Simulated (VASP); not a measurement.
These are PBE GGA with D3 dispersion (Becke-Johnson damping), VASP's PBE PAW potentials (set 64) (plane waves; VASP) values and carry that method's errors.

Input for VASP

File KPOINTS:
```
Automatic mesh
0
Gamma
18 18 18
0 0 0
```

### INCAR
```
! general
SYSTEM  = Ni
PREC    = Accurate
ENCUT   = 520   ! plane-wave cut-off (eV)
LREAL   = .FALSE.
LASPH   = .TRUE.

! electronic loop
EDIFF   = 1E-7   ! SCF stop (eV)
NELM    = 100   ! most electronic steps
ALGO    = Normal   ! blocked Davidson
LMAXMIX = 4   ! l cut-off of mixed one-centre charges

! smearing
ISMEAR  = 1   ! Methfessel-Paxton
SIGMA   = 0.1

! functional
GGA     = PE
IVDW    = 12

! spin
ISPIN   = 2
MAGMOM  = 0.6

! ions
ISIF    = 2   ! forces and stress, cell fixed

! output
LWAVE   = .FALSE.
LCHARG  = .FALSE.
LORBIT  = 10
```

POSCAR:
```
Ni
1
    0.0000000000     1.7022813056     1.7022813056
    1.7022813056     0.0000000000     1.7022813056
    1.7022813056     1.7022813056     0.0000000000
Ni
1
Direct
  0.0000000000   0.0000000000   0.0000000000
```

POTCAR, in this order: Ni (PBE.64 set). Program: vasp_std.

Problem. What will the output report for the number of irreducible k-points (NKPTS), largest plane-wave count, number of space-group operations, FFT grid (NGX, NGY, NGZ)?

Solution. 
```yaml
number of irreducible k-points (NKPTS): 195
largest_plane_wave_count: 283
number_of_space_group_operations: 48
FFT grid (NGX, NGY, NGZ): 18 × 18 × 18
```

The compound is Ni in the fcc structure. This cell is one point of a volume scan, at 0.94 of the reference volume.
